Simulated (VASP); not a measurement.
A VASP calculation is set up with these files.

POSCAR:
```
La
1
    3.7609530000     0.0000000000     0.0000000000
   -1.8804760000     3.2570800000     0.0000000000
    0.0000000000     0.0000000000     6.1062600000
La
2
Direct
  0.3360250000   0.6530290000   0.2570780000
  0.6639750000   0.3469710000   0.7429220000
```

KPOINTS:
```
Automatic mesh
0
Gamma
10 10 5
0 0 0
```

### INCAR
```
ALGO=Normal
EDIFF=1E-6
ENCUT=300
GGA=PE
ISIF=2
ISMEAR=-1
LASPH=.True.
LCHARG=.False.
LMAXMIX=6
LREAL=.False.
LWAVE=.False.
NELM=100
PREC=Accurate
SIGMA=0.1
SYSTEM=La
```

POTCAR, in this order: La (PBE.64 set). Program: vasp_std.

### Question
Translate this PBE calculation to Quantum ESPRESSO's pw.x.

### Answer
One equivalent input (not run):
```
&CONTROL
  calculation = 'scf'
  pseudo_dir = './pseudo'
  outdir = './out'
  tprnfor = .true.
  tstress = .true.
/
&SYSTEM
  ibrav = 0
  nat = 2
  ntyp = 1
  ecutwfc = 110
  occupations = 'smearing'
  smearing = 'fermi-dirac'
  degauss = 0.00735
  input_dft = 'pbe'
/
&ELECTRONS
  conv_thr = 7.3e-08
  electron_maxstep = 100
/
ATOMIC_SPECIES
  La 138.905 La.upf
CELL_PARAMETERS angstrom
     3.7609530    0.0000000    0.0000000
    -1.8804760    3.2570800    0.0000000
     0.0000000    0.0000000    6.1062600
ATOMIC_POSITIONS crystal
  La   0.3360250  0.6530290  0.2570780
  La   0.6639750  0.3469710  0.7429220
K_POINTS automatic
  10 10 5 0 0 0
```
Limits of the translation: the potentials are each code's own (VASP's PAW set, PseudoDojo norm-conserving files in pw.x), so ENCUT and ecutwfc are chosen apart and not converted; conv_thr bounds pw.x's estimated SCF error, while EDIFF bounds the energy change between steps.

The structure was generated: La was put into an ordered model structure, which need not be its known phase. The cell was not relaxed at this level, atoms are displaced from their ideal sites.
